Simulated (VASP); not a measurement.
# CaGeBH (P3m1) in VASP: notebook

CaGeBH is run at these levels: LDA; tasks: single point.

All numbers are computed with VASP 6.6.1; they aren't measurements. Logs are shortened: lines on timing, memory, paths and dates and some standing lists are left out, and cuts for length are marked.

## 1. The cell of the first run

The structure is trigonal, space group P3m1 (No. 156). The conventional cell has a = 3.596 Å, b = 3.596 Å, c = 4.349 Å, α = 90.00°, β = 90.00°, γ = 120.00°. Within 2.8 Å of Ca (site symmetry 3m) lie 3 H at 2.12 Å and 3 B at 2.69 Å. Within 1.7 Å of B (site symmetry 3m) lie 1 H at 1.27 Å. Within 2.9 Å of Ge (site symmetry 3m) lie 3 B at 2.15 Å and 3 H at 2.78 Å. H (site symmetry 3m) has 1 B at 1.27 Å within 1.7 Å.

## 2. Single point, LDA (volume scaled by 0.97, then relaxed in part)

Contents of INCAR:

```
SYSTEM = CaGeBH
  ALGO = Normal
  EDIFF = 1E-6
  ENCUT = 520
  GGA = CA
  ISIF = 2
  ISMEAR = 0
  LASPH = .True.
  LCHARG = .True.
  LELF = .True.
  LREAL = .False.
  LVHAR = .True.
  LWAVE = .False.
  NBANDS = 22
  NELM = 60
  PREC = Accurate
  SIGMA = 0.01
```

Contents of KPOINTS:

```
k-points
0
Gamma
  12 12 8
  0 0 0
```

Contents of POSCAR:

```
CaGeBH
1.0
    3.5960376687      0.0000026000      0.0000000000
   -1.7980210860      3.1142586741      0.0000000000
    0.0000000000      0.0000000000      4.3493611663
Ca B Ge H
1 1 1 1
Direct
    0.3333333333      0.6666666667     -0.0156669213
    0.0000000000      0.0000000000      0.5918491406
    0.6666666667      0.3333333333      0.4594001201
    0.0000000000      0.0000000000      0.8832176605
```

Potentials or basis: VASP PAW LDA potentials, release 64 (Ca_sv, B, Ge_d, H).

The run is started by

```
cat potpaw_LDA.64/Ca_sv/POTCAR potpaw_LDA.64/B/POTCAR potpaw_LDA.64/Ge_d/POTCAR potpaw_LDA.64/H/POTCAR > POTCAR
mpirun -np 1 vasp_std > vasp.out
```

OUTCAR:

```text
SYSTEM = CaGeBH
   EDIFF = 1E-6
   ENCUT = 520
   GGA = CA
   ISIF = 2
   ISMEAR = 0
   LASPH = .True.
   LREAL = .False.
   NELM = 60
   PREC = Accurate

 ion  position               nearest neighbor table
   1  0.333  0.667  0.984-   3 2.93   3 2.93   3 2.93
   2  0.000  0.000  0.592-   4 1.27   3 2.15   3 2.15   3 2.15
   3  0.667  0.333  0.459-   2 2.15   2 2.15   2 2.15   1 2.93   1 2.93   1 2.93
   4  0.000  0.000  0.883-   2 1.27

  LATTYP: Found a hexagonal cell.
 ALAT       =     3.5960376687
 C/A-ratio  =     1.2094870986

  Lattice vectors:

 A1 = (   3.5960376687,   0.0000026000,   0.0000000000)
 A2 = (  -1.7980210860,   3.1142586741,   0.0000000000)
 A3 = (   0.0000000000,   0.0000000000,   4.3493611663)

Analysis of symmetry for initial positions (statically):
=====================================================================
 Subroutine PRICEL returns:
 Original cell was already a primitive cell.

 Routine SETGRP: Setting up the symmetry group for a
 hexagonal supercell.

 Subroutine GETGRP returns: Found  6 space group operations
 (whereof  6 operations were pure point group operations)
 out of a pool of 24 trial point group operations.

The static configuration has the point symmetry C_3v.

Analysis of symmetry for dynamics (positions and initial velocities):
=====================================================================
 Subroutine PRICEL returns:
 Original cell was already a primitive cell.

 Routine SETGRP: Setting up the symmetry group for a
 hexagonal supercell.

 Subroutine GETGRP returns: Found  6 space group operations
 (whereof  6 operations were pure point group operations)
 out of a pool of 24 trial point group operations.

The dynamic configuration has the point symmetry C_3v.

 Subroutine INISYM returns: Found  6 space group operations
 (whereof  6 operations are pure point group operations),
 and found     1 'primitive' translations

----------------------------------------------------------------------------------------

                                     Primitive cell

  volume of cell :      48.7085

  direct lattice vectors                    reciprocal lattice vectors
     3.596037669  0.000002600  0.000000000     0.278083734  0.160551987  0.000000000
    -1.798021086  3.114258674  0.000000000    -0.000000232  0.321103571  0.000000000
[... 87 lines left out ...]
   ENCUT  =  520.0 eV  38.22 Ry    6.18 a.u.   6.69  6.69  8.09*2*pi/ulx,y,z
   NELM   =     60;   NELMIN=  2; NELMDL= -5     # of ELM steps
   EDIFF  = 0.1E-05   stopping-criterion for ELM
   LREAL  =      F    real-space projection
   EDIFFG = 0.1E-04   stopping-criterion for IOM
   NSW    =      0    number of steps for IOM
   IBRION =     -1    ionic relax: 0-MD 1-quasi-New 2-CG
   NFREE  =      0    steps in history (QN), initial steepest desc. (CG)
   ISIF   =      2    stress and relaxation
   ISYM   =      2    0-nonsym 1-usesym 2-fastsym
   POTIM  = 0.5000    time-step for ionic-motion
   TEBEG  =    0.0;   TEEND  =   0.0 temperature during run
   PSTRESS=    0.0 pullay stress
   NELECT =      28.0000    total number of electrons
   NUPDOWN=      -1.0000    fix difference up-down
   EMIN   =  10.00;   EMAX   =-10.00  energy-range for DOS
   EFERMI =   0.00;   METHOD = LEGACY
   ISMEAR =     0;   SIGMA  =   0.01  broadening in eV -4-tet -1-fermi 0-gaus
   EFERMI_NEDOS =   21; number of points for ismear=-14 and -15
   IALGO  =     38    algorithm
   IMIX   =      4    mixing-type and parameters
     AMIX     =   0.40;   BMIX     =  1.00
     AMIX_MAG =   1.60;   BMIX_MAG =  1.00
  volume/ion in A,a.u.               =      12.18        82.18
  Fermi-wavevector in a.u.,A,eV,Ry     =   1.361213  2.572319 25.210234  1.852900
  Thomas-Fermi vector in A             =   2.487808
   LORBIT       =      0    0 simple, 1 ext, 2 COOP (PROOUT), +10 PAW based schemes
   GGA     = CA    functional components
   LHFCALC =     F    Hartree Fock is set to
   AEXX    =    0.0000 exact exchange contribution
   IVDW    =     0    specifies the selected vdW correction
   LEPSILON=     F    determine dielectric tensor
   LRPA    =     F    only Hartree local field effects (RPA)
 non-spin polarized calculation
 Gauss-broadening in eV      SIGMA  =   0.01
  energy-cutoff  :      520.00
  volume of cell :       48.71
 maximum number of plane-waves:      1342
 NGX is ok and might be reduce to    28
   NGX = 13   NGY = 13   NGZ = 17

 number of electron      28.0000011 magnetization

 Free energy of the ion-electron system (eV)
  ---------------------------------------------------
  ext. energy  EPLUGINS =         0.00000000
  ---------------------------------------------------
  free energy    TOTEN  =       -19.92213722 eV

  energy without entropy =      -19.92213722  energy(sigma->0) =      -19.92213722

 E-fermi :   5.9620     XC(G=0): -11.2243

 val. band max:        5.9072318830   @ k =   0.0000   0.0000   0.5000
 cond. band min:       6.2808685794   @ k =   0.5000   0.0000   0.0000
 fundamental gap:      0.3736366964
 Fermi energy:         5.9619926159

 k-point     1 :       0.0000    0.0000    0.0000
  band No.  band energies     occupation
      1     -34.1861      2.00000
      2     -18.4122      2.00000
      3     -18.4122      2.00000
      4     -18.3545      2.00000
      5     -18.3502      2.00000
      6     -18.3502      2.00000
[... 589 lines left out ...]
     21      11.3606      0.00000
     22      12.0955      0.00000

 [... further k-points ...]

------------------------ aborting loop because EDIFF is reached ----------------------------------------

  FORCE on cell =-STRESS in cart. coord.  units (eV):
  Direction    XX          YY          ZZ          XY          YZ          ZX
  --------------------------------------------------------------------------------------
  -------------------------------------------------------------------------------------
  Total        0.9271546      0.9271546      0.9107501      0.0000000     -0.0000000     -0.0000000
  in kB       30.4970726     30.4970726     29.9574777      0.0000000     -0.0000000     -0.0000000
  external PRESSURE =      30.3172076 kB  Pullay stress =       0.0000000 kB

 VOLUME and BASIS-vectors are now :
 -----------------------------------------------------------------------------
  energy-cutoff  :      520.00
  volume of cell :       48.71
      direct lattice vectors                 reciprocal lattice vectors
     3.596037669  0.000002600  0.000000000     0.278083734  0.160551987  0.000000000
    -1.798021086  3.114258674  0.000000000    -0.000000232  0.321103571  0.000000000
     0.000000000  0.000000000  4.349361166     0.000000000  0.000000000  0.229918823

 POSITION                                       TOTAL-FORCE (eV/Angst)
 -----------------------------------------------------------------------------------
     -0.00000      2.07617      4.28122        -0.000000     -0.000000      0.014451
      0.00000      0.00000      2.57417         0.000000     -0.000000     -0.022634
      1.79802      1.03809      1.99810        -0.000000      0.000000      0.004369
      0.00000      0.00000      3.84143         0.000000      0.000000      0.003814
 -----------------------------------------------------------------------------------
    total drift:                               -0.000000      0.000000      0.000076

  FREE ENERGIE OF THE ION-ELECTRON SYSTEM (eV)
  ---------------------------------------------------
  free  energy   TOTEN  =       -19.9221372250 eV

  energy  without entropy=      -19.9221372250  energy(sigma->0) =      -19.92213722
```

OSZICAR:

```text
N       E                     dE             d eps       ncg     rms          rms(c)
DAV:   1     0.228594717284E+03    0.22859E+03   -0.13903E+04  6602   0.257E+03
DAV:   2     0.808983353563E+01   -0.22050E+03   -0.21211E+03  5968   0.622E+02
DAV:   3    -0.189099460522E+02   -0.27000E+02   -0.26716E+02  6762   0.133E+02
DAV:   4    -0.210145442300E+02   -0.21046E+01   -0.20970E+01 10878   0.308E+01
DAV:   5    -0.210342817865E+02   -0.19738E-01   -0.19733E-01  6748   0.247E+00    0.646E+00
DAV:   6    -0.200694887472E+02    0.96479E+00   -0.17871E+00  8126   0.850E+00    0.326E+00
DAV:   7    -0.199382100482E+02    0.13128E+00   -0.41532E-01  8130   0.324E+00    0.123E+00
DAV:   8    -0.199222550142E+02    0.15955E-01   -0.58334E-02  6994   0.155E+00    0.245E-01
DAV:   9    -0.199221427098E+02    0.11230E-03   -0.40019E-03  7876   0.444E-01    0.121E-01
DAV:  10    -0.199221349498E+02    0.77600E-05   -0.45812E-04  8514   0.138E-01    0.365E-02
DAV:  11    -0.199221402180E+02   -0.52682E-05   -0.70067E-05  7440   0.649E-02    0.106E-02
DAV:  12    -0.199221371297E+02    0.30883E-05   -0.10827E-05  6046   0.181E-02    0.383E-03
DAV:  13    -0.199221372250E+02   -0.95334E-07   -0.12246E-06  5232   0.705E-03
   1 F= -.19922137E+02 E0= -.19922137E+02  d E =-.464108E-18
```

stdout:

```text
POSCAR found type information on POSCAR CaB GeH
 POSCAR found :  4 types and       4 ions
 scaLAPACK will be used
 LDA part: xc-table for (Slater(with rela. corr.)+CA(PZ))
 , standard interpolation
 POSCAR, INCAR and KPOINTS ok, starting setup
 FFT: planning ... GRIDC
 FFT: planning ... GRID_SOFT
 FFT: planning ... GRID
 WAVECAR not read
 entering main loop
```

Wall time 46 s (1 thread of Intel Xeon 6975P-C (Granite Rapids), shared host); peak memory 0.27 GiB.

Results:

- Free energy: -19.9221 eV
- Pressure: 3.0 GPa
- Largest force: 0.023 eV/Å
- Band gap on the k mesh: 0.37 eV, indirect (least direct gap 1.65 eV)

Forces in eV/Å, atoms in the order of the input:
```
Ca   0.000  0.000  0.014
B    0.000  0.000 -0.023
Ge   0.000  0.000  0.004
H    0.000  0.000  0.004
```

Caveat: the cell differs from its parent crystal (volume scaled by 0.97, then relaxed in part). A k mesh can miss the band edges.

## 3. Single point, LDA

This run uses another cell than the first one, of 12.56 Å³/atom, 1.031 times its volume.

Contents of INCAR:

```
PREC     = Accurate       # precision mode
ENCUT    = 520            # plane-wave cutoff, eV
EDIFF    = 1E-6           # SCF threshold, eV
ISMEAR   = 0              # smearing method
SIGMA    = 0.02           # smearing width, eV
LREAL    = False          # projectors in reciprocal space
LASPH    = True           # aspherical terms in the spheres
NELM     = 100            # most SCF steps
ALGO     = Normal         # electronic algorithm
ISIF     = 2              # what is computed and relaxed
LWAVE    = False          # write WAVECAR
LCHARG   = False          # write CHGCAR
GGA      = CA             # functional
NBANDS   = 22             # bands
```

Contents of KPOINTS:

```
regular mesh
0
Gamma
  12 12 8
```

Contents of POSCAR:

```
CaGeBH
1.0
    3.6205222273      0.0000026176      0.0000000000
   -1.8102633806      3.1354629150      0.0000000000
    0.0000000000      0.0000000000      4.4240919142
Ca B Ge H
1 1 1 1
Direct
    0.3333333333      0.6666666667     -0.0168694305
    0.0000000000      0.0000000000      0.5938152697
    0.6666666667      0.3333333333      0.4608709361
    0.0000000000      0.0000000000      0.8809832247
```

Potentials or basis: VASP PAW LDA potentials, release 64 (Ca_sv, B, Ge_d, H).

The run is started by

```
cat potpaw_LDA.64/Ca_sv/POTCAR potpaw_LDA.64/B/POTCAR potpaw_LDA.64/Ge_d/POTCAR potpaw_LDA.64/H/POTCAR > POTCAR
mpirun -np 1 vasp_std > vasp.out
```

OUTCAR:

```text
PREC = Accurate
   ENCUT = 520
   EDIFF = 1E-6
   ISMEAR = 0
   LREAL = False
   LASPH = True
   NELM = 100
   ISIF = 2
   GGA = CA

 ion  position               nearest neighbor table
   1  0.333  0.667  0.983-   3 2.97   3 2.97   3 2.97
   2  0.000  0.000  0.594-   4 1.27   3 2.17   3 2.17   3 2.17
   3  0.667  0.333  0.461-   2 2.17   2 2.17   2 2.17   1 2.97   1 2.97   1 2.97
   4  0.000  0.000  0.881-   2 1.27

  LATTYP: Found a hexagonal cell.
 ALAT       =     3.6205222273
 C/A-ratio  =     1.2219485578

  Lattice vectors:

 A1 = (   3.6205222273,   0.0000026176,   0.0000000000)
 A2 = (  -1.8102633806,   3.1354629150,   0.0000000000)
 A3 = (   0.0000000000,   0.0000000000,   4.4240919142)

Analysis of symmetry for initial positions (statically):
=====================================================================
 Subroutine PRICEL returns:
 Original cell was already a primitive cell.

 Routine SETGRP: Setting up the symmetry group for a
 hexagonal supercell.

[... 168 lines left out ...]

  energy without entropy =      -19.93810996  energy(sigma->0) =      -19.93810996

 E-fermi :   5.6626     XC(G=0): -11.0774

 val. band max:        5.5758390186   @ k =   0.0000   0.0000   0.5000
 cond. band min:       6.0882671523   @ k =   0.5000   0.0000   0.0000
 fundamental gap:      0.5124281337
 Fermi energy:         5.6625590699

 k-point     1 :       0.0000    0.0000    0.0000
  band No.  band energies     occupation
      1     -34.5347      2.00000
      2     -18.6350      2.00000
      3     -18.6350      2.00000
      4     -18.5811      2.00000
      5     -18.5776      2.00000
      6     -18.5776      2.00000
[... 589 lines left out ...]
     21      11.0320      0.00000
     22      11.6600      0.00000

 [... further k-points ...]

------------------------ aborting loop because EDIFF is reached ----------------------------------------

  FORCE on cell =-STRESS in cart. coord.  units (eV):
  Direction    XX          YY          ZZ          XY          YZ          ZX
  --------------------------------------------------------------------------------------
  -------------------------------------------------------------------------------------
  Total        0.1061681      0.1061681      0.0867392     -0.0000000      0.0000000     -0.0000000
  in kB        3.3869396      3.3869396      2.7671251     -0.0000000      0.0000000     -0.0000000
  external PRESSURE =       3.1803348 kB  Pullay stress =       0.0000000 kB

 VOLUME and BASIS-vectors are now :
 -----------------------------------------------------------------------------
  energy-cutoff  :      520.00
  volume of cell :       50.22
      direct lattice vectors                 reciprocal lattice vectors
     3.620522227  0.000002618  0.000000000     0.276203133  0.159466219  0.000000000
    -1.810263381  3.135462915  0.000000000    -0.000000231  0.318932040  0.000000000
     0.000000000  0.000000000  4.424091914     0.000000000  0.000000000  0.226035087

 POSITION                                       TOTAL-FORCE (eV/Angst)
 -----------------------------------------------------------------------------------
     -0.00000      2.09031      4.34946        -0.000000     -0.000000      0.014870
      0.00000      0.00000      2.62709         0.000000      0.000000     -0.021080
      1.81026      1.04516      2.03894         0.000000     -0.000000      0.002355
      0.00000      0.00000      3.89755        -0.000000     -0.000000      0.003855
 -----------------------------------------------------------------------------------
    total drift:                               -0.000000     -0.000000     -0.000801

  FREE ENERGIE OF THE ION-ELECTRON SYSTEM (eV)
  ---------------------------------------------------
  free  energy   TOTEN  =       -19.9381099570 eV

  energy  without entropy=      -19.9381099570  energy(sigma->0) =      -19.93810996
```

stdout:

```text
POSCAR found type information on POSCAR CaB GeH
 POSCAR found :  4 types and       4 ions
 scaLAPACK will be used
 LDA part: xc-table for (Slater(with rela. corr.)+CA(PZ))
 , standard interpolation
 POSCAR, INCAR and KPOINTS ok, starting setup
 FFT: planning ... GRIDC
 FFT: planning ... GRID_SOFT
 FFT: planning ... GRID
 WAVECAR not read
 entering main loop
```

Wall time 49 s (1 thread of Intel Xeon 6975P-C (Granite Rapids), shared host); peak memory 0.28 GiB.

Results:

```
Free energy            : -19.9381 eV
Pressure               : 0.3 GPa
Largest force          : 0.021 eV/Å
Band gap on the k mesh : 0.51 eV, indirect (least direct gap 1.71 eV)
```

Forces on the atoms (eV/Å):
```
Ca   0.000  0.000  0.015
B    0.000  0.000 -0.021
Ge   0.000  0.000  0.002
H    0.000  0.000  0.004
```

Levels at points of the mesh, in eV from the valence-band top:
```tsv
k point	band 11	band 12	band 13	band 14	band 15	band 16	band 17	band 18
(0.00, 0.00, 0.00)	-6.51	-2.03	-1.17	-1.17	2.05	3.62	3.62	4.02
(0.50, 0.00, 0.00)	-8.48	-4.79	-2.42	-1.20	0.51	2.45	3.19	3.40
(0.00, 0.00, 0.50)	-8.23	-0.65	-0.65	0.00	2.00	2.00	2.37	2.92
(0.50, 0.00, 0.50)	-7.94	-5.46	-2.77	-2.42	2.18	3.34	3.80	5.21
```

A k mesh can miss the band edges. A hybrid or GW would open this gap; LDA tends to underestimate it.
